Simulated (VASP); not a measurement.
Output of a VASP run:

OSZICAR:
```
       N       E                     dE             d eps       ncg     rms          rms(c)
DAV:   1     0.623955556860E+03    0.62396E+03   -0.40882E+04 11136   0.709E+02
DAV:   2    -0.102898166701E+03   -0.72685E+03   -0.70455E+03 13874   0.236E+02
DAV:   3    -0.153942874285E+03   -0.51045E+02   -0.50438E+02 12392   0.682E+01
DAV:   4    -0.155413228859E+03   -0.14704E+01   -0.14640E+01 14616   0.965E+00
DAV:   5    -0.155435785529E+03   -0.22557E-01   -0.22513E-01 12474   0.132E+00    0.804E+01
DAV:   6    -0.146003196510E+03    0.94326E+01   -0.62204E+00 13136   0.803E+00    0.426E+01
DAV:   7    -0.143571384661E+03    0.24318E+01   -0.52980E+00 12832   0.723E+00    0.153E+01
DAV:   8    -0.143573588829E+03   -0.22042E-02   -0.39797E-01 13232   0.197E+00    0.142E+01
DAV:   9    -0.143581371432E+03   -0.77826E-02   -0.12744E-02 13136   0.315E-01    0.159E+01
DAV:  10    -0.143532222035E+03    0.49149E-01   -0.17097E-01 11976   0.129E+00    0.145E+00
DAV:  11    -0.143535883006E+03   -0.36610E-02   -0.30077E-02 13040   0.535E-01    0.422E+00
DAV:  12    -0.143535959802E+03   -0.76796E-04   -0.80138E-04  6664   0.974E-02
   1 F= -.14353596E+03 E0= -.14288859E+03  d E =-.129475E+01
```

OUTCAR:
```
------------------------ aborting loop because EDIFF is reached ----------------------------------------
  FORCE on cell =-STRESS in cart. coord.  units (eV):
  Direction    XX          YY          ZZ          XY          YZ          ZX
  --------------------------------------------------------------------------------------
  Total     -307.6147157   -303.9721475   -297.9270143     -0.0000000      0.0000000      0.0000000
  in kB    -1316.5070331  -1300.9178355  -1275.0463151     -0.0000000      0.0000000      0.0000000
  external PRESSURE =   -1297.4903946 kB  Pullay stress =       0.0000000 kB
  volume of cell :      374.36
      direct lattice vectors                 reciprocal lattice vectors
     5.413206000  0.000000000  0.000000000     0.184733409  0.000000000  0.000000000
     0.000000000  5.622299000  0.000000000     0.000000000  0.177863184  0.000000000
     0.000000000  0.000000000 12.300592000     0.000000000  0.000000000  0.081296900
 POSITION                                       TOTAL-FORCE (eV/Angst)
 -----------------------------------------------------------------------------------
      2.83100      0.67614      4.71789        -0.917002      0.148004     -0.280763
      2.58221      4.94616      7.58270         0.917002     -0.148004      0.280763
      5.28881      4.94616     10.86819         0.917002     -0.148004     -0.280763
      0.12440      0.67614      1.43240        -0.917002      0.148004      0.280763
      0.12440      2.13501      7.58270        -0.917002     -0.148004      0.280763
      5.28881      3.48729      4.71789         0.917002      0.148004     -0.280763
      2.58221      3.48729      1.43240         0.917002      0.148004      0.280763
      2.83100      2.13501     10.86819        -0.917002     -0.148004     -0.280763
      3.90114      2.31599      4.11873        -0.527271     -0.070451     -1.094954
      1.51207      3.30631      8.18186         0.527271      0.070451      1.094954
      4.21867      3.30631     10.26903         0.527271      0.070451     -1.094954
      1.19453      2.31599      2.03157        -0.527271     -0.070451      1.094954
      1.19453      0.49516      8.18186        -0.527271      0.070451      1.094954
      4.21867      5.12714      4.11873         0.527271     -0.070451     -1.094954
      1.51207      5.12714      2.03157         0.527271     -0.070451      1.094954
      3.90114      0.49516     10.26903        -0.527271      0.070451     -1.094954
      1.93998      3.74473     11.96282        -0.431049      0.148295     -1.094721
      3.47322      1.87757      0.33777         0.431049     -0.148295      1.094721
      0.76662      1.87757      5.81252         0.431049     -0.148295     -1.094721
      4.64659      3.74473      6.48807        -0.431049      0.148295      1.094721
      4.64659      4.68872      0.33777        -0.431049     -0.148295      1.094721
      0.76662      0.93358     11.96282         0.431049      0.148295     -1.094721
      3.47322      0.93358      6.48807         0.431049      0.148295      1.094721
      1.93998      4.68872      5.81252        -0.431049     -0.148295     -1.094721
 -----------------------------------------------------------------------------------
    total drift:                                0.000000     -0.000000     -0.000000
  FREE ENERGIE OF THE ION-ELECTRON SYSTEM (eV)
  ---------------------------------------------------
  free  energy   TOTEN  =      -143.5359598021 eV

  energy  without entropy=     -142.2412128913  energy(sigma->0) =     -142.88858635
```
(Selected blocks of OUTCAR.)

**POSCAR**
```
TeO2
1
    5.4132060000     0.0000000000     0.0000000000
    0.0000000000     5.6222990000     0.0000000000
    0.0000000000     0.0000000000    12.3005920000
Te O
8 16
Direct
  0.5229800000   0.1202600000   0.3835500000
  0.4770200000   0.8797400000   0.6164500000
  0.9770200000   0.8797400000   0.8835500000
  0.0229800000   0.1202600000   0.1164500000
  0.0229800000   0.3797400000   0.6164500000
  0.9770200000   0.6202600000   0.3835500000
  0.4770200000   0.6202600000   0.1164500000
  0.5229800000   0.3797400000   0.8835500000
  0.7206700000   0.4119300000   0.3348400000
  0.2793300000   0.5880700000   0.6651600000
  0.7793300000   0.5880700000   0.8348400000
  0.2206700000   0.4119300000   0.1651600000
  0.2206700000   0.0880700000   0.6651600000
  0.7793300000   0.9119300000   0.3348400000
  0.2793300000   0.9119300000   0.1651600000
  0.7206700000   0.0880700000   0.8348400000
  0.3583800000   0.6660500000   0.9725400000
  0.6416200000   0.3339500000   0.0274600000
  0.1416200000   0.3339500000   0.4725400000
  0.8583800000   0.6660500000   0.5274600000
  0.8583800000   0.8339500000   0.0274600000
  0.1416200000   0.1660500000   0.9725400000
  0.6416200000   0.1660500000   0.5274600000
  0.3583800000   0.8339500000   0.4725400000
```

### Question
Reconstruct the remaining input files.

### Answer
Several could match; the one computed here: the input of the run itself, PBEsol GGA, plane waves, VASP's PBE PAW potentials (set 64).

**INCAR**
```
LMAXMIX=4   # l cut-off of mixed one-centre charges
EDIFF=1E-03
LASPH=.TRUE.
LCHARG=.FALSE.
LWAVE=.FALSE.
NELM=100   # most electronic steps
PREC=Accurate
SYSTEM=TeO2
ENCUT=200
GGA=PS
ISIF=2
SIGMA=0.5   # width (eV)
ALGO=Normal   # blocked Davidson
LREAL=Auto   # projection in real space or not
ISMEAR=-1
```

### KPOINTS
```
Automatic mesh
0
Gamma
8 8 8
0.5 0.5 0.5
```

POTCAR, in this order: Te O (PBE.64 set). Program: vasp_std.

At this cut-off the stress carries a Pulay error, which pulls relaxed volumes low.

The structure comes from a computed database's TeO2 entry; how it stands against other phases isn't given here. The cell was not relaxed at this level. The run is one of a series of settings (EDIFF = 1E-03, ENCUT = 200, ISMEAR = -1, SIGMA = 0.5, KPOINTS 8×8×8 Γ-centred mesh shifted by (0.5, 0.5, 0.5) against the base run), some of them coarse on purpose.
